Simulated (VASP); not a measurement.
## Mg7InF16 (a cell with a defect): electric field gradients with r2SCAN

The system is Mg7InF16 (a cell with a defect).

```
In Mg F
1.0
     0.00000    5.01234    5.01234
     5.01234    0.00000    5.01234
     5.01234    5.01234    0.00000
In Mg F
1 7 16
Direct
  0.50000 0.00000 0.00000
  0.00000 0.50000 0.50000
  0.00000 0.00000 0.50000
  0.50000 0.50000 0.00000
  0.00000 0.50000 0.00000
  0.50000 0.00000 0.50000
  0.00000 0.00000 0.00000
  0.50000 0.50000 0.50000
  0.33646 0.49061 0.83646
  0.82889 0.01334 0.32889
  0.51187 0.82819 0.33827
  0.01365 0.32818 0.83245
  0.82572 0.32818 0.51365
  0.32166 0.82819 0.01187
  0.33245 0.32818 0.32572
  0.83827 0.82819 0.82166
  0.16173 0.17181 0.17834
  0.66755 0.67182 0.67428
  0.67834 0.17181 0.98813
  0.17428 0.67182 0.48635
  0.98635 0.67182 0.16755
  0.48813 0.17181 0.66173
  0.17111 0.98666 0.67111
  0.66354 0.50939 0.16354
```

```
Program                : VASP 6.6.1
Task                   : electric field gradients
Functional             : r2SCAN
Potentials or basis    : VASP PAW PBE potentials, release 64 (In_d, Mg, F)
Cutoff                 : 520 eV
k mesh                 : 3 × 3 × 3
Occupations            : fermi-dirac, width 0.01 eV
Spin                   : no spin polarisation
Dipole correction      : no
Charge                 : 1
Further INCAR settings : LREAL = Auto; ALGO = Normal; EDIFF = 1e-08; NBANDS = 88; NELECT = 138.0
```

```yaml
Largest_force: 0.048 eV/Å
Band_gap_on_the_k_mesh: 6.02 eV, direct
```

Forces in eV/Å, atoms in the order of the input:
```
In   0.000  0.000  0.000
Mg   0.000  0.000  0.000
Mg   0.000  0.000  0.000
Mg   0.000  0.000  0.000
Mg   0.000  0.000  0.000
Mg   0.000  0.000  0.000
Mg   0.000  0.000  0.000
Mg   0.000  0.000  0.000
F   -0.028  0.028 -0.028
F   -0.010  0.010 -0.010
F    0.008 -0.021 -0.002
F    0.011  0.014 -0.002
F   -0.002 -0.011 -0.014
F   -0.002 -0.008  0.021
F   -0.014  0.002  0.011
F    0.021  0.002  0.008
F   -0.021 -0.002 -0.008
F    0.014 -0.002 -0.011
F    0.002  0.008 -0.021
F    0.002  0.011  0.014
F   -0.011 -0.014  0.002
F   -0.008  0.021  0.002
F    0.010 -0.010  0.010
F    0.028 -0.028  0.028
```

Levels at points of the mesh, in eV from the valence-band top:
```tsv
k point	band 67	band 68	band 69	band 70	band 71	band 72
(0.00, 0.00, 0.00)	-0.11	-0.11	0.00	6.02	9.52	11.04
```

Electric field gradients, principal values (V/Å²):
| atom | Vxx | Vyy | Vzz |
| --- | --- | --- | --- |
| 1 In | -43.696 | -43.703 | 87.399 |
| 2 Mg | -4.521 | -4.522 | 9.043 |
| 3 Mg | -3.711 | -6.035 | 9.747 |
| 4 Mg | -4.010 | -6.373 | 10.383 |
| 5 Mg | -4.009 | -6.374 | 10.383 |
| 6 Mg | -3.711 | -6.035 | 9.746 |
| 7 Mg | -3.711 | -6.035 | 9.746 |
| 8 Mg | -4.009 | -6.374 | 10.383 |
| 9 F | 17.145 | 17.152 | -34.296 |
| 10 F | 24.069 | 24.077 | -48.146 |
| 11 F | 2.539 | 67.653 | -70.192 |
| 12 F | 23.292 | 24.092 | -47.384 |
| 13 F | 23.288 | 24.096 | -47.384 |
| 14 F | 2.533 | 67.659 | -70.191 |
| 15 F | 23.288 | 24.090 | -47.377 |
| 16 F | 2.532 | 67.651 | -70.184 |
| 17 F | 2.532 | 67.651 | -70.184 |
| 18 F | 23.288 | 24.090 | -47.377 |
| 19 F | 2.533 | 67.659 | -70.191 |
| 20 F | 23.288 | 24.096 | -47.384 |
| 21 F | 23.292 | 24.092 | -47.384 |
| 22 F | 2.539 | 67.653 | -70.192 |
| 23 F | 24.069 | 24.077 | -48.146 |
| 24 F | 17.145 | 17.152 | -34.296 |

It took 10 min on 1 thread of Intel(R) Xeon(R) 6975P-C (Granite Rapids), on a shared host, peak memory 0.48 GiB.

Caveat: the cell carries a net charge on a neutralising background, which shifts energy and pressure; the cell is charged against a uniform background, so pressure and absolute levels hang on convention; the PAW data sets were made with another functional, which shifts forces and pressure a little; spin-orbit coupling is left out, which moves the levels of the heavy elements. r2SCAN opens gaps a little over a GGA but as a rule still falls short of measured ones.
